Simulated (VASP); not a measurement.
# CaGa (Fd-3m) in VASP: single point with r2SCAN

Aim: the single point of CaGa with r2SCAN.

All numbers are computed with VASP 6.6.1; they aren't measurements. Logs are shortened: lines on timing, memory, paths and dates and some standing lists are left out, and cuts for length are marked.

## (1) The cell of the first run

It takes space group Fd-3m (No. 227, cubic). Conventional cell: a = 7.260 Å, b = 7.260 Å, c = 7.260 Å, α = 90.00°, β = 90.00°, γ = 90.00°. Within 4.1 Å of Ga (site symmetry -43m) lie 10 Ca at 3.14 to 3.63 Å and 4 Ga at 3.14 Å. Within 4.1 Å of Ca (site symmetry -43m) lie 10 Ga at 3.14 to 3.63 Å and 4 Ca at 3.14 Å.

## (2) Single point, r2SCAN

POSCAR reads:

```
CaGa
1.0
    0.0000000000      3.6299780000      3.6299780000
    3.6299780000      0.0000000000      3.6299780000
    3.6299780000      3.6299780000      0.0000000000
Ga Ca
2 2
Direct
    0.0000000000      0.0000000000      0.0000000000
    0.2500000000      0.2500000000      0.2500000000
    0.5000000000      0.5000000000      0.5000000000
    0.7500000000      0.7500000000      0.7500000000
```

INCAR.step1 reads:

```
SYSTEM = CaGa
PREC = Accurate
ENCUT = 520
ISMEAR = 0
SIGMA = 0.0107
LREAL = .FALSE.
LASPH = .TRUE.
NELM = 60
NBANDS = 31
GGA = PE
ALGO = Normal
EDIFF = 1E-4
LWAVE = .TRUE.
LCHARG = .FALSE.
```

INCAR.step2 reads:

```
SYSTEM = CaGa
PREC = Accurate
ENCUT = 520
EDIFF = 1E-6
ISMEAR = 0
SIGMA = 0.0107
LREAL = .FALSE.
LASPH = .TRUE.
NELM = 60
ALGO = Normal
ISIF = 2
LWAVE = .FALSE.
LCHARG = .FALSE.
METAGGA = R2SCAN
LMIXTAU = .TRUE.
NBANDS = 31
ISTART = 1
```

KPOINTS reads:

```
regular mesh
0
G
  4 4 4
  0 0 0
```

Potentials or basis: VASP PAW PBE potentials, release 64 (Ga_d, Ca_sv).

On the command line:

```console
> cat potpaw_PBE.64/Ga_d/POTCAR potpaw_PBE.64/Ca_sv/POTCAR > POTCAR
> cp INCAR.step1 INCAR
> mpirun -np 1 vasp_std > vasp.out
> cp INCAR.step2 INCAR
> mpirun -np 1 vasp_std > vasp.out
```

OUTCAR:

```text
SYSTEM = CaGa
   PREC = Accurate
   ENCUT = 520
   EDIFF = 1E-6
   ISMEAR = 0
   LREAL = .FALSE.
   LASPH = .TRUE.
   NELM = 60
   ISIF = 2
   METAGGA = R2SCAN
   ISTART = 1

 ion  position               nearest neighbor table
   1  0.000  0.000  0.000-
   2  0.250  0.250  0.250-
   3  0.500  0.500  0.500-   4 3.14   4 3.14   4 3.14   4 3.14
   4  0.750  0.750  0.750-   3 3.14   3 3.14   3 3.14   3 3.14

  LATTYP: Found a face centered cubic cell.
 ALAT       =     7.2599560000

  Lattice vectors:

 A1 = (   0.0000000000,   3.6299780000,   3.6299780000)
 A2 = (   3.6299780000,   0.0000000000,   3.6299780000)
 A3 = (   3.6299780000,   3.6299780000,   0.0000000000)

Analysis of symmetry for initial positions (statically):
=====================================================================
 Subroutine PRICEL returns:
 Original cell was already a primitive cell.

 Routine SETGRP: Setting up the symmetry group for a
 face centered cubic supercell.

 Subroutine GETGRP returns: Found 48 space group operations
 (whereof 24 operations were pure point group operations)
 out of a pool of 48 trial point group operations.

The static configuration has the point symmetry T_d .
 The point group associated with its full space group is O_h .

Analysis of symmetry for dynamics (positions and initial velocities):
=====================================================================
 Subroutine PRICEL returns:
 Original cell was already a primitive cell.

 Routine SETGRP: Setting up the symmetry group for a
 face centered cubic supercell.

 Subroutine GETGRP returns: Found 48 space group operations
 (whereof 24 operations were pure point group operations)
 out of a pool of 48 trial point group operations.

The dynamic configuration has the point symmetry T_d .
 The point group associated with its full space group is O_h .

 Subroutine INISYM returns: Found 48 space group operations
 (whereof 24 operations are pure point group operations),
 and found     1 'primitive' translations

----------------------------------------------------------------------------------------

                                     Primitive cell

  volume of cell :      95.6626

  direct lattice vectors                    reciprocal lattice vectors
[... 71 lines left out ...]
   LASPH  =      T    aspherical Exc in radial PAW
   ENCUT  =  520.0 eV  38.22 Ry    6.18 a.u.   9.55  9.55  9.55*2*pi/ulx,y,z
   NELM   =     60;   NELMIN=  2; NELMDL=  0     # of ELM steps
   EDIFF  = 0.1E-05   stopping-criterion for ELM
   LREAL  =      F    real-space projection
   EDIFFG = 0.1E-04   stopping-criterion for IOM
   NSW    =      0    number of steps for IOM
   IBRION =     -1    ionic relax: 0-MD 1-quasi-New 2-CG
   NFREE  =      0    steps in history (QN), initial steepest desc. (CG)
   ISIF   =      2    stress and relaxation
   ISYM   =      2    0-nonsym 1-usesym 2-fastsym
   POTIM  = 0.5000    time-step for ionic-motion
   TEBEG  =    0.0;   TEEND  =   0.0 temperature during run
   PSTRESS=    0.0 pullay stress
   NELECT =      46.0000    total number of electrons
   NUPDOWN=      -1.0000    fix difference up-down
   EMIN   =  10.00;   EMAX   =-10.00  energy-range for DOS
   EFERMI =   0.00;   METHOD = LEGACY
   ISMEAR =     0;   SIGMA  =   0.01  broadening in eV -4-tet -1-fermi 0-gaus
   EFERMI_NEDOS =   21; number of points for ismear=-14 and -15
   IALGO  =     38    algorithm
   IMIX   =      4    mixing-type and parameters
     AMIX     =   0.40;   BMIX     =  1.00
     AMIX_MAG =   1.60;   BMIX_MAG =  1.00
  volume/ion in A,a.u.               =      23.92       161.39
  Fermi-wavevector in a.u.,A,eV,Ry     =   1.282567  2.423700 22.381292  1.644979
  Thomas-Fermi vector in A             =   2.414871
   LORBIT       =      0    0 simple, 1 ext, 2 COOP (PROOUT), +10 PAW based schemes
   METAGGA = R2SCAN    functional components
   LHFCALC =     F    Hartree Fock is set to
   AEXX    =    0.0000 exact exchange contribution
   IVDW    =     0    specifies the selected vdW correction
   LEPSILON=     F    determine dielectric tensor
   LRPA    =     F    only Hartree local field effects (RPA)
 non-spin polarized calculation
 Gauss-broadening in eV      SIGMA  =   0.01
  energy-cutoff  :      520.00
  volume of cell :       95.66
 maximum number of plane-waves:      2637
 NGX is ok and might be reduce to    40
   NGX = 19   NGY = 19   NGZ = 19

 number of electron      45.9999980 magnetization

 Free energy of the ion-electron system (eV)
  ---------------------------------------------------
  ext. energy  EPLUGINS =         0.00000000
  ---------------------------------------------------
  free energy    TOTEN  =       -37.41881955 eV

  energy without entropy =      -37.41768764  energy(sigma->0) =      -37.41825359

 E-fermi :   4.8151     XC(G=0): -10.5794

 val. band max:        4.6094090490   @ k =   0.2500   0.2500   0.0000
 cond. band min:       4.8150822516   @ k =  -0.2500   0.2500   0.0000
 fundamental gap:      0.2056732027
 Fermi energy:         4.8150822516

 k-point     1 :       0.0000    0.0000    0.0000
  band No.  band energies     occupation
      1     -39.1465      2.00000
      2     -39.0161      2.00000
      3     -19.3969      2.00000
      4     -19.3969      2.00000
      5     -19.3968      2.00000
      6     -19.1218      2.00000
[... 261 lines left out ...]
     30       7.7934      0.00000
     31       8.3694      0.00000

------------------------ aborting loop because EDIFF is reached ----------------------------------------

  FORCE on cell =-STRESS in cart. coord.  units (eV):
  Direction    XX          YY          ZZ          XY          YZ          ZX
  --------------------------------------------------------------------------------------
  -------------------------------------------------------------------------------------
  Total        0.9132525      0.9132525      0.9132525      0.0000000     -0.0000000      0.0000000
  in kB       15.2953518     15.2953518     15.2953518      0.0000000     -0.0000000      0.0000000
  external PRESSURE =      15.2953518 kB  Pullay stress =       0.0000000 kB

 VOLUME and BASIS-vectors are now :
 -----------------------------------------------------------------------------
  energy-cutoff  :      520.00
  volume of cell :       95.66
      direct lattice vectors                 reciprocal lattice vectors
     0.000000000  3.629978000  3.629978000    -0.137741882  0.137741882  0.137741882
     3.629978000  0.000000000  3.629978000     0.137741882 -0.137741882  0.137741882
     3.629978000  3.629978000  0.000000000     0.137741882  0.137741882 -0.137741882

 POSITION                                       TOTAL-FORCE (eV/Angst)
 -----------------------------------------------------------------------------------
      0.00000      0.00000      0.00000         0.000000     -0.000000     -0.000000
      1.81499      1.81499      1.81499        -0.000000      0.000000      0.000000
      3.62998      3.62998      3.62998         0.000000     -0.000000     -0.000000
      5.44497      5.44497      5.44497         0.000000     -0.000000     -0.000000
 -----------------------------------------------------------------------------------
    total drift:                               -0.000000      0.000000      0.000000

  FREE ENERGIE OF THE ION-ELECTRON SYSTEM (eV)
  ---------------------------------------------------
  free  energy   TOTEN  =       -37.4188195455 eV

  energy  without entropy=      -37.4176876402  energy(sigma->0) =      -37.41825359
```

Wall time 3.1 min (1 thread of Intel Xeon 8259CL, shared host); peak memory 0.26 GiB.

What came out:

| Property | Result |
| --- | --- |
| Free energy | -37.4188 eV |
| Pressure | 1.5 GPa |
| Band gap on the k mesh | zero (bands 23 and 24 overlap by 1.57 eV) |

Caveat: the k points lie up to 0.37 Å⁻¹ apart, too coarse for converged energies and pressures of a metal; the PAW data sets were made with another functional, which shifts forces and pressure a little.

The gap in the log of VASP goes by the Fermi energy; the results here count the filled bands.